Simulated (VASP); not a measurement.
These are PBE GGA, VASP's PBE PAW potentials (set 64) (plane waves; VASP) values and carry that method's errors.

The input files of a VASP run:

**POSCAR**
```
PtSe2
1
    3.7578037575     0.0000000000     0.0000000000
   -1.8789018788     3.2543537653     0.0000000000
    0.0000000000     0.0000000000     6.1709188020
Pt Se
1 2
Direct
  0.0000000000   0.0000000000   0.0000000000
  0.3333330000   0.6666670000   0.2550000000
  0.6666670000   0.3333330000   0.7450000000
```

**KPOINTS**
```
Automatic mesh
0
Gamma
9 9 5
0 0 0
```

### INCAR
```
# general
SYSTEM   =  PtSe2
PREC     =  Normal
ENCUT    =  400   # plane-wave cut-off (eV)
LREAL    =  .False.   # projection in real space or not
LASPH    =  .True.   # aspherical one-centre terms

# electronic loop
EDIFF    =  1E-5   # SCF stop (eV)
NELM     =  100
NELMIN   =  4
ALGO     =  Fast
LMAXMIX  =  6   # l cut-off of mixed one-centre charges

# smearing
ISMEAR   =  0   # Gaussian
SIGMA    =  0.05   # width (eV)

# functional
GGA      =  PE

# ions
IBRION   =  2   # conjugate gradients
NSW      =  20
ISIF     =  2   # forces and stress, cell fixed
EDIFFG   =  -0.03   # ionic stop

# output
LWAVE    =  .False.
LCHARG   =  .False.
```

POTCAR, in this order: Pt Se (PBE.64 set). Program: vasp_std.

What VASP printed:

File OSZICAR:
```
       N       E                     dE             d eps       ncg     rms          rms(c)
DAV:   1     0.946936991226E+02    0.94694E+02   -0.85149E+03  1532   0.101E+03
DAV:   2    -0.102892994139E+02   -0.10498E+03   -0.10265E+03  1983   0.204E+02
DAV:   3    -0.143856400430E+02   -0.40963E+01   -0.40793E+01  1843   0.438E+01
DAV:   4    -0.144185348968E+02   -0.32895E-01   -0.32891E-01  1808   0.427E+00
DAV:   5    -0.144189867068E+02   -0.45181E-03   -0.45181E-03  1885   0.470E-01    0.920E+00
RMM:   6    -0.139870759695E+02    0.43191E+00   -0.46703E+00  1500   0.135E+01    0.630E+00
RMM:   7    -0.136475277305E+02    0.33955E+00   -0.50384E-01  1500   0.495E+00    0.294E+00
RMM:   8    -0.136334836512E+02    0.14044E-01   -0.11948E-01  1500   0.170E+00    0.752E-01
RMM:   9    -0.136273711221E+02    0.61125E-02   -0.13214E-02  1500   0.821E-01    0.236E-01
RMM:  10    -0.136269859597E+02    0.38516E-03   -0.26285E-03  1500   0.314E-01    0.708E-02
RMM:  11    -0.136270247740E+02   -0.38814E-04   -0.25811E-04  1500   0.119E-01    0.220E-02
RMM:  12    -0.136270335201E+02   -0.87461E-05   -0.57395E-05  1292   0.482E-02
   1 F= -.13627034E+02 E0= -.13627034E+02  d E =-.136270E+02
       N       E                     dE             d eps       ncg     rms          rms(c)
DAV:   1    -0.139782563048E+02   -0.35123E+00   -0.18832E+01  1500   0.254E+01    0.186E+00
RMM:   2    -0.140286295043E+02   -0.50373E-01   -0.61314E-01  1500   0.496E+00    0.590E-01
RMM:   3    -0.140337168117E+02   -0.50873E-02   -0.57930E-02  1500   0.179E+00    0.429E-01
RMM:   4    -0.140343408267E+02   -0.62402E-03   -0.10741E-02  1521   0.733E-01    0.327E-01
RMM:   5    -0.140343960952E+02   -0.55268E-04   -0.35906E-03  1500   0.407E-01    0.739E-02
RMM:   6    -0.140343173167E+02    0.78778E-04   -0.50576E-04  1506   0.161E-01    0.285E-02
RMM:   7    -0.140343110380E+02    0.62787E-05   -0.28798E-04  1501   0.101E-01    0.110E-02
RMM:   8    -0.140343120639E+02   -0.10259E-05   -0.44005E-05  1165   0.489E-02
   2 F= -.14034312E+02 E0= -.14034312E+02  d E =-.407279E+00
       N       E                     dE             d eps       ncg     rms          rms(c)
DAV:   1    -0.141596507477E+02   -0.12534E+00   -0.43156E+01  1514   0.386E+01    0.352E+00
RMM:   2    -0.142839839021E+02   -0.12433E+00   -0.15343E+00  1500   0.776E+00    0.115E+00
RMM:   3    -0.142994399448E+02   -0.15456E-01   -0.15614E-01  1508   0.285E+00    0.782E-01
RMM:   4    -0.143010006935E+02   -0.15607E-02   -0.27481E-02  1518   0.119E+00    0.489E-01
RMM:   5    -0.143009419184E+02    0.58775E-04   -0.70060E-03  1500   0.613E-01    0.928E-02
RMM:   6    -0.143009324426E+02    0.94758E-05   -0.12369E-03  1531   0.252E-01    0.476E-02
RMM:   7    -0.143009382106E+02   -0.57680E-05   -0.40608E-04  1502   0.141E-01    0.116E-02
RMM:   8    -0.143009447810E+02   -0.65705E-05   -0.95290E-05  1355   0.699E-02
   3 F= -.14300945E+02 E0= -.14300945E+02  d E =-.673911E+00
```

OUTCAR:
```
------------------------ aborting loop because EDIFF is reached ----------------------------------------
  FORCE on cell =-STRESS in cart. coord.  units (eV):
  Direction    XX          YY          ZZ          XY          YZ          ZX
  --------------------------------------------------------------------------------------
  Total       -0.0901569     -0.0901569     -0.0053169      0.0000000      0.0000000     -0.0000000
  in kB       -1.9140838     -1.9140841     -0.1128804      0.0000000      0.0000000     -0.0000000
  external PRESSURE =      -1.3136828 kB  Pullay stress =       0.0000000 kB
  volume of cell :       75.47
      direct lattice vectors                 reciprocal lattice vectors
     3.757803758  0.000000000  0.000000000     0.266112885  0.153640334  0.000000000
    -1.878901879  3.254353765  0.000000000     0.000000000  0.307280668  0.000000000
     0.000000000  0.000000000  6.170918802     0.000000000  0.000000000  0.162050423
 POSITION                                       TOTAL-FORCE (eV/Angst)
 -----------------------------------------------------------------------------------
      0.00000      0.00000      0.00000         0.000000      0.000000      0.000000
     -0.00000      2.16957      1.30427        -0.000000      0.000000     -0.011804
      1.87890      1.08478      4.86664         0.000000     -0.000000      0.011804
 -----------------------------------------------------------------------------------
    total drift:                               -0.000000      0.000000      0.000000
  FREE ENERGIE OF THE ION-ELECTRON SYSTEM (eV)
  ---------------------------------------------------
  free  energy   TOTEN  =       -14.3009447810 eV

  energy  without entropy=      -14.3009447810  energy(sigma->0) =      -14.30094478

 reached required accuracy - stopping structural energy minimisation
```
(Selected blocks of OUTCAR.)

CONTCAR:
```
PtSe2
   1.00000000000000
     3.7578037575000001    0.0000000000000000    0.0000000000000000
    -1.8789018788000000    3.2543537652999999    0.0000000000000000
     0.0000000000000000    0.0000000000000000    6.1709188020000001
  Pt              Se
     1     2
Direct
     0.0000000000000000    0.0000000000000000    0.0000000000000000
     0.3333330000000032    0.6666669999999968    0.2113581540549247
     0.6666669999999968    0.3333330000000032    0.7886418459450754
```

**OUTCAR**
```
 val. band max:        3.6331921932   @ k =   0.1111   0.1111   0.0000

 cond. band min:       4.4145376485   @ k =   0.0000   0.2222   0.4000


 Fermi energy:         3.8559321538

 k-point     1 :       0.0000    0.0000    0.0000
  band No.  band energies     occupation
      1     -10.7277      2.00000
      2      -8.8345      2.00000
      3      -2.0024      2.00000
      4      -1.7928      2.00000
      5      -1.7928      2.00000
      6       0.4485      2.00000
      7       0.4485      2.00000
      8       1.8426      2.00000
      9       3.2132      2.00000
     10       3.2132      2.00000
     11       3.4982      2.00000
     12       6.0645      0.00000
     13       6.0645      0.00000
     14       7.7481      0.00000
     15       8.6134      0.00000

 k-point     2 :       0.1111   -0.0000    0.0000
  band No.  band energies     occupation
      1     -10.6011      2.00000
      2      -8.8523      2.00000
      3      -1.8717      2.00000
      4      -1.7715      2.00000
      5      -1.7144      2.00000
      6       0.2597      2.00000
      7       0.3587      2.00000
      8       1.5419      2.00000
      9       2.9576      2.00000
     10       3.1889      2.00000
     11       3.6150      2.00000
     12       5.3774      0.00000
     13       5.9247      0.00000
     14       8.4484      0.00000
     15       9.3465      0.00000

 k-point     3 :       0.2222   -0.0000    0.0000
  band No.  band energies     occupation
      1     -10.2503      2.00000
      2      -8.9022      2.00000
      3      -1.7494      2.00000
      4      -1.5254      2.00000
      5      -1.4588      2.00000
      6      -0.4332      2.00000
      7       0.2274      2.00000
      8       1.0929      2.00000
      9       2.5975      2.00000
     10       2.9262      2.00000
     11       3.3226      2.00000
     12       4.8753      0.00000
     13       5.7977      0.00000
     14       9.1041      0.00000
     15       9.7790      0.00000
...
```

Without a dispersion term in the relaxation, distances and binding between the weakly bound layers, chains or molecules are unreliable, and so is what depends on them. Unless said otherwise, spin-orbit coupling is left out, though it shifts the bands of the heavy elements here.

The compound is PtSe2 in the 1T layered structure. This run relaxes the ions in a fixed cell whose layers stand much too far apart (c = 6.17 Å). That spacing opens the gap between the band edges printed here, whereas real bulk PtSe2 is a semimetal. Symmetry was kept, so distortions that lower it aren't found.
